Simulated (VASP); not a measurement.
# Si24H6CCl5F4 in VASP: notebook, part 2 of 2

VASP 6.6.1.

## Step 3: Single point, PBEsol, collinear spin

INCAR

```
  ALGO = Normal
  EDIFF = 1E-6
  ENCUT = 520
  GGA = PS
  ISIF = 2
  ISMEAR = 0
  ISPIN = 2
  LASPH = T
  LCHARG = F
  LORBIT = 11
  LREAL = Auto
  LUSENCCL = F
  LWAVE = F
  MAGMOM = 0 0 0 0 0 0 0 0 0 0 0 0 0 0 0 0 0 0 0 0 0 0 0 0 0 0 0 0 0 0 0 0 0 0 0 1 0 0 0 0
  NBANDS = 114
  NELM = 150
  PREC = Accurate
  SIGMA = 0.05
```

KPOINTS

```
k-points
0
Gamma
  1 2 1
```

POSCAR

```
Si24H6CCl5F4
1.0
   11.5187690000      0.0000000000      0.0000000000
    3.8395900000      6.6503650000      0.0000000000
    0.0000000000      0.0000000000     19.5787650000
H Si Cl C F
6 24 5 1 4
Direct
    0.1111111000      0.1666667000      0.0510757000
    0.4444444000      0.1666667000      0.0510757000
    0.7777778000      0.1666667000      0.0510757000
    0.1111111000      0.6666667000      0.0510757000
    0.4444444000      0.6666667000      0.0510757000
    0.7777778000      0.6666667000      0.0510757000
    0.1111111000      0.1666667000      0.1276894000
    0.4444444000      0.1666667000      0.1276894000
    0.7777778000      0.1666667000      0.1276894000
    0.1111111000      0.6666667000      0.1276894000
    0.4444444000      0.6666667000      0.1276894000
    0.7777778000      0.6666667000      0.1276894000
   -0.1112519668      0.3340158162      0.1662967091
    0.2220377575      0.3335479029      0.1660769084
    0.5553335740      0.3336286142      0.1661433729
   -0.1112065990      0.8331773831      0.1663638118
    0.2223779425      0.8331429080      0.1655835815
    0.5554189110      0.8331858665      0.1662602312
   -0.1135818793      0.3358833523      0.2862134145
    0.2201015914      0.3343114993      0.2859532310
    0.5533597262      0.3347729996      0.2860808341
   -0.1130020204      0.8343988751      0.2862681511
    0.2207336119      0.8336646911      0.2852296328
    0.5538274961      0.8346573738      0.2864139953
   -0.0017027256      0.0014148329      0.3177600840
    0.3308611940      0.0012237783      0.3247142047
    0.6647111723      0.0018747234      0.3251253377
   -0.0018293866      0.5013335981      0.3254222969
    0.3307147986      0.5012872089      0.3248211962
    0.6644784581      0.5011472400      0.3250136339
    0.3289160729     -0.0026679939      0.4303638206
    0.6693505775     -0.0014541177      0.4307613545
    0.0014607706      0.4974843642      0.4311329433
    0.3296261159      0.5027768994      0.4304815386
    0.6693080032      0.4927474943      0.4306407941
    0.8284406075      0.5080674032      0.6264421587
    0.8095850629      0.3614169744      0.6033920167
    0.9533007054      0.4643999526      0.6132279210
    0.7429330347      0.6797869426      0.5961307908
    0.8080065814      0.5266411391      0.6936741091
```

Potentials or basis: VASP PAW PBE potentials, release 64 (H, Si, Cl, C, F).

Launch:

```console
$ cat potpaw_PBE.64/H/POTCAR potpaw_PBE.64/Si/POTCAR potpaw_PBE.64/Cl/POTCAR potpaw_PBE.64/C/POTCAR potpaw_PBE.64/F/POTCAR > POTCAR
$ mpirun -np 1 vasp_std > vasp.out
```

It took 3.7 min on 1 × NVIDIA H100 80GB with 1 thread of AMD EPYC 7R13 (Zen 3), shared host; peak memory 2.6 GiB.

The run converged. Its results:

* Free energy: -197.3058 eV
* Largest force: 0.457 eV/Å
* Band gap on the k mesh: 0.69 eV (least direct gap 0.77 eV)
* Net moment: 1.00 μB per cell
* Site moments: H +0.00, -0.00 (each value once); Si -0.00, +0.00, +0.01, +0.02, +0.24 (each value once); Cl +0.00; C +0.00; F +0.00 μB
* Valence electrons inside the program's atomic spheres: H 0.56; Si 1.72, 1.70, 1.71, 1.68, 1.65 (each value once); Cl 5.10; C 2.37; F 6.14

Forces on the atoms (eV/Å):
```
H   -0.008  0.016 -0.108
H   -0.006  0.006 -0.106
H    0.000  0.004 -0.100
H   -0.015  0.005 -0.108
H    0.036 -0.010 -0.123
H   -0.029  0.027 -0.132
Si  -0.011 -0.002  0.131
Si  -0.001 -0.031  0.136
Si   0.039 -0.020  0.191
Si  -0.020  0.000  0.127
Si   0.042 -0.021  0.045
Si  -0.009 -0.003  0.033
Si  -0.041  0.045 -0.029
Si  -0.006  0.004 -0.005
Si  -0.005  0.001 -0.002
Si  -0.057  0.005 -0.025
Si   0.011  0.001  0.018
Si   0.018  0.015  0.002
Si   0.023  0.024 -0.076
Si   0.008 -0.003 -0.009
Si  -0.007  0.003 -0.007
Si  -0.047 -0.045 -0.073
Si   0.058 -0.035 -0.027
Si  -0.010 -0.003 -0.001
Si   0.015  0.017  0.217
Si  -0.004 -0.023  0.030
Si   0.024 -0.002  0.029
Si   0.009 -0.004  0.006
Si   0.020  0.020  0.019
Si  -0.002 -0.010  0.040
Cl   0.001  0.005 -0.016
Cl  -0.005 -0.001 -0.015
Cl  -0.009  0.005 -0.034
Cl  -0.004  0.000 -0.024
Cl  -0.001  0.004 -0.013
C   -0.003  0.012  0.009
F   -0.270 -0.336 -0.152
F    0.436 -0.100 -0.087
F   -0.112  0.394 -0.201
F   -0.056  0.037  0.439
```

Levels at points of the mesh, in eV from the valence-band top:
Spin up:
```csv
k point,band 82,band 83,band 84,band 85,band 86,band 87,band 88,band 89
"(0.00, 0.00, 0.00)",-0.75,-0.11,-0.10,-0.09,1.06,1.22,1.30,1.68
"(0.00, 0.50, 0.00)",-1.21,-0.86,-0.75,0.00,1.53,1.59,1.82,1.89
```
Spin down:
```tsv
k point	band 81	band 82	band 83	band 84	band 85	band 86	band 87	band 88
(0.00, 0.00, 0.00)	-0.74	-0.74	-0.08	-0.08	0.69	1.09	1.24	1.36
(0.00, 0.50, 0.00)	-1.30	-1.20	-0.83	-0.75	0.83	1.55	1.64	1.84
```

Caveat: the k points lie up to 0.57 Å⁻¹ apart; there is no dipole correction, which matters where the two faces differ; the PAW data sets were made with another functional, which shifts forces and pressure a little.

## Step 4: Single point, PBEsol, collinear spin

INCAR

```
SYSTEM = Si24H6CCl5F4
PREC = Accurate
ENCUT = 520
EDIFF = 1E-6
ISMEAR = 0
SIGMA = 0.05
LREAL = Auto
LASPH = .True.
NELM = 150
ALGO = Normal
ISIF = 2
LWAVE = .False.
LCHARG = .False.
ISPIN = 2
MAGMOM = 0 0 0 0 0 0 0 0 0 0 0 0 0 0 0 0 0 0 0 0 0 0 0 0 0 0 0 0 0 0 0 0 0 0 0 1 0 0 0 0
LORBIT = 11
GGA = PS
NBANDS = 114
```

KPOINTS

```
Automatic mesh
0
Gamma
  1 2 1
  0 0 0
```

POSCAR

```
Si24H6CCl5F4
1.0
   11.5187690000      0.0000000000      0.0000000000
    3.8395900000      6.6503650000      0.0000000000
    0.0000000000      0.0000000000     19.5787650000
H Si Cl C F
6 24 5 1 4
Direct
    0.1111111200      0.1666666600      0.0510757400
    0.4444444600      0.1666666600      0.0510757400
    0.7777778100      0.1666666600      0.0510757400
    0.1111111200      0.6666666300      0.0510757400
    0.4444444600      0.6666666300      0.0510757400
    0.7777778100      0.6666666300      0.0510757400
    0.1111111200      0.1666666600      0.1276893600
    0.4444444600      0.1666666600      0.1276893600
    0.7777778100      0.1666666600      0.1276893600
    0.1111111200      0.6666666300      0.1276893600
    0.4444444600      0.6666666300      0.1276893600
    0.7777778100      0.6666666300      0.1276893600
   -0.1111111100      0.3333333200      0.1677201300
    0.2222222300      0.3333333200      0.1677201300
    0.5555555800      0.3333333200      0.1677201300
   -0.1111111100      0.8333332900      0.1677201300
    0.2222222300      0.8333332900      0.1677201300
    0.5555555800      0.8333332900      0.1677201300
   -0.1111111100      0.3333333200      0.2878124300
    0.2222222300      0.3333333200      0.2878124300
    0.5555555800      0.3333333200      0.2878124300
   -0.1111111100      0.8333332900      0.2878124300
    0.2222222300      0.8333332900      0.2878124300
    0.5555555800      0.8333332900      0.2878124300
    0.0000000000      0.0000000000      0.3278432000
    0.3333333500      0.0000000000      0.3278432000
    0.6666666900      0.0000000000      0.3278432000
    0.0000000000      0.4999999700      0.3278432000
    0.3333333500      0.4999999700      0.3278432000
    0.6666666900      0.4999999700      0.3278432000
    0.3333333500      0.0000000000      0.4381668100
    0.6666666900      0.0000000000      0.4381668100
    0.0000000000      0.4999999700      0.4381668100
    0.3333333500      0.4999999700      0.4381668100
    0.6666666900      0.4999999700      0.4381668100
    0.8333333700      0.4999999700      0.4790274000
    0.5555555800      0.8333332900      0.4223333300
    0.9535604300      0.4571154400      0.5118634900
    0.7416773900      0.6803287300      0.5118634900
    0.8333333700      0.4999999700      0.5571732900
```

Potentials or basis: VASP PAW PBE potentials, release 64 (H, Si, Cl, C, F).

Launch:

```console
$ cat potpaw_PBE.64/H/POTCAR potpaw_PBE.64/Si/POTCAR potpaw_PBE.64/Cl/POTCAR potpaw_PBE.64/C/POTCAR potpaw_PBE.64/F/POTCAR > POTCAR
$ mpirun -np 1 vasp_std > vasp.out
```

OUTCAR:

```text
SYSTEM = Si24H6CCl5F4
   PREC = Accurate
   ENCUT = 520
   EDIFF = 1E-6
   ISMEAR = 0
   LREAL = Auto
   LASPH = .True.
   NELM = 150
   ISIF = 2
   ISPIN = 2
   LORBIT = 11
   GGA = PS

 ion  position               nearest neighbor table
   1  0.111  0.167  0.051-   7 1.50
   2  0.444  0.167  0.051-   8 1.50
   3  0.778  0.167  0.051-   9 1.50
   4  0.111  0.667  0.051-  10 1.50
   5  0.444  0.667  0.051-  11 1.50
   6  0.778  0.667  0.051-  12 1.50
   7  0.111  0.167  0.128-   1 1.50  14 2.35  13 2.35  17 2.35
   8  0.444  0.167  0.128-   2 1.50  14 2.35  15 2.35  18 2.35
   9  0.778  0.167  0.128-   3 1.50  13 2.35  15 2.35  16 2.35
  10  0.111  0.667  0.128-   4 1.50  17 2.35  14 2.35  16 2.35
  11  0.444  0.667  0.128-   5 1.50  15 2.35  17 2.35  18 2.35
  12  0.778  0.667  0.128-   6 1.50  16 2.35  13 2.35  18 2.35
[... 10 lines left out ...]
  23  0.222  0.833  0.288-  17 2.35  25 2.35  29 2.35  26 2.35
  24  0.556  0.833  0.288-  18 2.35  26 2.35  30 2.35  27 2.35
  25  0.000  0.000  0.328-  23 2.35  19 2.35  22 2.35
  26  0.333  0.000  0.328-  31 2.16  24 2.35  20 2.35  23 2.35
  27  0.667  0.000  0.328-  32 2.16  22 2.35  21 2.35  24 2.35
  28  0.000  0.500  0.328-  33 2.16  19 2.35  20 2.35  22 2.35
  29  0.333  0.500  0.328-  34 2.16  20 2.35  21 2.35  23 2.35
  30  0.667  0.500  0.328-  35 2.16  19 2.35  21 2.35  24 2.35
  31  0.333  0.000  0.438-  26 2.16  37 2.24
  32  0.667  0.000  0.438-  27 2.16  37 2.24
  33  0.000  0.500  0.438-  38 1.63  36 2.08  28 2.16
  34  0.333  0.500  0.438-  29 2.16
  35  0.667  0.500  0.438-  36 2.08  30 2.16  37 2.24
  36  0.833  0.500  0.479-  38 1.41  39 1.41  40 1.53  33 2.08  35 2.08
  37  0.556  0.833  0.422-  31 2.24  35 2.24  32 2.24
  38  0.954  0.457  0.512-  36 1.41  40 1.54  33 1.63
  39  0.742  0.680  0.512-  36 1.41  40 1.54
  40  0.833  0.500  0.557-  36 1.53  38 1.54  39 1.54

  LATTYP: Found a simple monoclinic cell.
 ALAT       =     7.6791800344
 B/A-ratio  =     2.5495905699
 C/A-ratio  =     1.3228755546
 COS(beta)  =    -0.1889823052

  Lattice vectors:

 A1 = (   3.8395900000,   6.6503650000,   0.0000000000)
 A2 = (   0.0000000000,   0.0000000000,  19.5787650000)
 A3 = (   7.6791790000,  -6.6503650000,   0.0000000000)

Analysis of symmetry for initial positions (statically):
=====================================================================
 Subroutine PRICEL returns:
 Original cell was already a primitive cell.

 Routine SETGRP: Setting up the symmetry group for a
 simple monoclinic supercell.

 Subroutine GETGRP returns: Found  1 space group operations
 (whereof  1 operations were pure point group operations)
 out of a pool of  4 trial point group operations.

The static configuration has the point symmetry C_1 .

Analysis of symmetry for dynamics (positions and initial velocities):
=====================================================================
 Subroutine PRICEL returns:
 Original cell was already a primitive cell.

 Routine SETGRP: Setting up the symmetry group for a
 simple monoclinic supercell.

 Subroutine GETGRP returns: Found  1 space group operations
 (whereof  1 operations were pure point group operations)
 out of a pool of  4 trial point group operations.

The dynamic configuration has the point symmetry C_1 .

Analysis of structural, dynamic, and magnetic symmetry:
=====================================================================
 Subroutine PRICEL returns:
 Original cell was already a primitive cell.

 Routine SETGRP: Setting up the symmetry group for a
[... 173 lines left out ...]
   EFERMI =   0.00;   METHOD = LEGACY
   ISMEAR =     0;   SIGMA  =   0.05  broadening in eV -4-tet -1-fermi 0-gaus
   EFERMI_NEDOS =   21; number of points for ismear=-14 and -15
   IALGO  =     38    algorithm
   IMIX   =      4    mixing-type and parameters
     AMIX     =   0.40;   BMIX     =  1.00
     AMIX_MAG =   1.60;   BMIX_MAG =  1.00
  volume/ion in A,a.u.               =      37.50       253.03
  Fermi-wavevector in a.u.,A,eV,Ry     =   0.790724  1.494251  8.506962  0.625244
  Thomas-Fermi vector in A             =   1.896122
   LORBIT       =     11    0 simple, 1 ext, 2 COOP (PROOUT), +10 PAW based schemes
   GGA     = PS    functional components
   LHFCALC =     F    Hartree Fock is set to
   AEXX    =    0.0000 exact exchange contribution
   IVDW    =     0    specifies the selected vdW correction
   LEPSILON=     F    determine dielectric tensor
   LRPA    =     F    only Hartree local field effects (RPA)
 spin polarized calculation
 Gauss-broadening in eV      SIGMA  =   0.05
  energy-cutoff  :      520.00
  volume of cell :     1499.81
 maximum number of plane-waves:     40418
 NGX is ok and might be reduce to    90
   NGX = 43   NGY = 29   NGZ = 73

 number of electron     169.0000014 magnetization       1.0432060

 Free energy of the ion-electron system (eV)
  ---------------------------------------------------
  ext. energy  EPLUGINS =         0.00000000
  ---------------------------------------------------
  free energy    TOTEN  =      -174.84844078 eV

  energy without entropy =     -174.82931332  energy(sigma->0) =     -174.83887705

 E-fermi :  -0.8067     XC(G=0):  -4.8301

 val. band max:       -0.8464269311   @ k =   0.0000   0.0000   0.0000
 cond. band min:      -0.7688812359   @ k =   0.0000   0.0000   0.0000
 fundamental gap:      0.0775456952
 Fermi energy:        -0.8067123731

 spin component 1

 k-point     1 :       0.0000    0.0000    0.0000
  band No.  band energies     occupation
      1     -31.7946      1.00000
      2     -27.9557      1.00000
      3     -23.6979      1.00000
      4     -21.9617      1.00000
      5     -17.8791      1.00000
      6     -17.1530      1.00000
[... 187 lines left out ...]
     95       1.6598      0.00000
     96       1.8494      0.00000
 Fermi energy:        -0.8067123731

 spin component 2

 k-point     1 :       0.0000    0.0000    0.0000
  band No.  band energies     occupation
      1     -31.7893      1.00000
      2     -27.9562      1.00000
      3     -23.6969      1.00000
      4     -21.9391      1.00000
      5     -17.8735      1.00000
      6     -17.1565      1.00000
[... 187 lines left out ...]
     95       1.6925      0.00000
     96       1.8711      0.00000
 [bands above 96 left out]

------------------------ aborting loop because EDIFF is reached ----------------------------------------

  FORCE on cell =-STRESS in cart. coord.  units (eV):
  Direction    XX          YY          ZZ          XY          YZ          ZX
  --------------------------------------------------------------------------------------
  -------------------------------------------------------------------------------------
  Total       43.0376175     22.3913927     15.9770951     -5.6328845    -16.0106897    -10.2109576
  in kB       45.9750234     23.9196513     17.0675647     -6.0173405    -17.1034522    -10.9078764
  external PRESSURE =      28.9874131 kB  Pullay stress =       0.0000000 kB

 VOLUME and BASIS-vectors are now :
 -----------------------------------------------------------------------------
  energy-cutoff  :      520.00
  volume of cell :     1499.81
      direct lattice vectors                 reciprocal lattice vectors
    11.518769000  0.000000000  0.000000000     0.086814832 -0.050122567  0.000000000
     3.839590000  6.650365000  0.000000000     0.000000000  0.150367687  0.000000000
     0.000000000  0.000000000 19.578765000     0.000000000  0.000000000  0.051075745

 POSITION                                       TOTAL-FORCE (eV/Angst)
 -----------------------------------------------------------------------------------
      1.91979      1.10839      1.00000        -0.007406      0.015642     -0.089304
      5.75938      1.10839      1.00000         0.007134      0.037049     -0.100219
      9.59897      1.10839      1.00000         0.012018      0.014521     -0.093784
      3.83959      4.43358      1.00000        -0.003376      0.000333     -0.095469
      7.67918      4.43358      1.00000        -0.006781     -0.008725     -0.111483
     11.51877      4.43358      1.00000         0.018786     -0.007517     -0.117833
[... 32 lines left out ...]
     11.15539      4.52443     10.02165        -2.727768     12.152158    -10.707379
     11.51877      3.32518     10.90876        -7.520323    -12.183094     16.822984
 -----------------------------------------------------------------------------------
    total drift:                               -0.002259      0.002473      0.149732

  FREE ENERGIE OF THE ION-ELECTRON SYSTEM (eV)
  ---------------------------------------------------
  free  energy   TOTEN  =      -174.8484407755 eV

  energy  without entropy=     -174.8293133183  energy(sigma->0) =     -174.83887705

 total charge

# of ion       s       p       d       tot
------------------------------------------
    1        0.546   0.013   0.000   0.560
    2        0.546   0.014   0.000   0.560
    3        0.546   0.013   0.000   0.560
    4        0.547   0.013   0.000   0.560
    5        0.547   0.014   0.000   0.561
    6        0.547   0.014   0.000   0.560
[... 32 lines left out ...]
   39        1.779   4.340   0.000   6.119
   40        1.801   4.322   0.000   6.123
--------------------------------------------------
tot         37.252  58.354   0.000  95.606

 magnetization (x)

# of ion       s       p       d       tot
------------------------------------------
    1        0.001  -0.000   0.000   0.001
    2        0.000   0.000   0.000   0.000
    3        0.001   0.000   0.000   0.001
    4        0.001  -0.000   0.000   0.001
    5        0.002   0.000   0.000   0.002
    6        0.004   0.000   0.000   0.004
[... 32 lines left out ...]
   39       -0.000  -0.003   0.000  -0.003
   40       -0.000   0.002   0.000   0.002
--------------------------------------------------
tot          0.075   0.307   0.000   0.383
```

Run time: 1.7 h. Hardware: 1 thread of AMD EPYC 9R45 (Zen 5), shared host; peak memory 2.4 GiB.

Results:

- Free energy: -174.8484 eV
- Largest force: 22.091 eV/Å
- Band gap on the k mesh: 0.08 eV
- Net moment: 1.04 μB per cell
- Site moments: H +0.00; Si -0.00, +0.00, +0.01, +0.02, +0.24 (each value once); Cl +0.02, -0.01, +0.00, -0.00 (each value once); C +0.00; F +0.01, +0.00, -0.00 (each value once) μB
- Valence electrons inside the program's atomic spheres: H 0.56; Si 1.71, 1.70, 1.69, 1.64, 1.61, 1.62, 1.66 (each value once); Cl 5.04, 5.02, 5.07, 5.03 (each value once); C 2.19; F 6.02, 6.18, 6.12 (each value once)

Forces on the atoms (eV/Å):
```
H    -0.007   0.016  -0.089
H     0.007   0.037  -0.100
H     0.012   0.015  -0.094
H    -0.003   0.000  -0.095
H    -0.007  -0.009  -0.111
H     0.019  -0.008  -0.118
Si    0.019  -0.042   0.397
Si    0.002  -0.066   0.348
Si   -0.005  -0.016   0.379
Si    0.010   0.004   0.356
Si    0.066   0.011   0.267
Si   -0.048   0.031   0.268
Si   -0.027   0.087  -0.184
Si    0.004   0.046  -0.185
Si    0.014   0.070  -0.170
Si   -0.029  -0.033  -0.153
Si    0.003  -0.039  -0.150
Si    0.004  -0.049  -0.208
Si    0.041  -0.237   0.409
Si   -0.033  -0.050   0.279
Si    0.061  -0.136   0.325
Si    0.130   0.146   0.288
Si   -0.108   0.122   0.324
Si    0.022   0.060   0.850
Si   -0.006  -0.053  -0.382
Si    0.019  -0.069   1.143
Si   -0.030   0.044   1.086
Si    0.117   0.209  -0.786
Si    0.023   0.062   0.893
Si   -0.056   0.121   0.295
Cl   -1.994   1.069  -1.305
Cl    1.735   1.424  -1.794
Cl    5.454   1.444  -9.703
Cl   -0.033   0.025  -1.271
Cl   -2.338  -2.413  -1.553
C    -2.923   3.007   2.421
F     0.187  -0.054  -1.061
F     9.946  -4.744   3.070
F    -2.728  12.152 -10.707
F    -7.520 -12.183  16.823
```

Caveat: the k points lie up to 0.57 Å⁻¹ apart; there is no dipole correction, which matters where the two faces differ; the PAW data sets were made with another functional, which shifts forces and pressure a little.

## Step 5: Summary

```tsv
cell	gap on the mesh (eV)	moment (μB)	largest force (eV/Å)
as given, atomic positions A	none	0.00	1.17
as given, atomic positions B	0.69	1.00	0.46
as given, atomic positions C	0.08	1.04	22.09
```

Alike in all rows: task single point; level PBEsol; potentials or basis VASP PAW PBE potentials, release 64 (H, Si, Cl, C, F); spin collinear; k mesh 1 × 2 × 1; cutoff (eV) 520; smearing gaussian 0.05 eV.

Caveats: all runs use coarse meshes; there is no dipole correction, which matters where the two faces differ; the PAW data sets were made with another functional, which shifts forces and pressure a little.

Absolute energies hang on the potentials; compare differences alone.
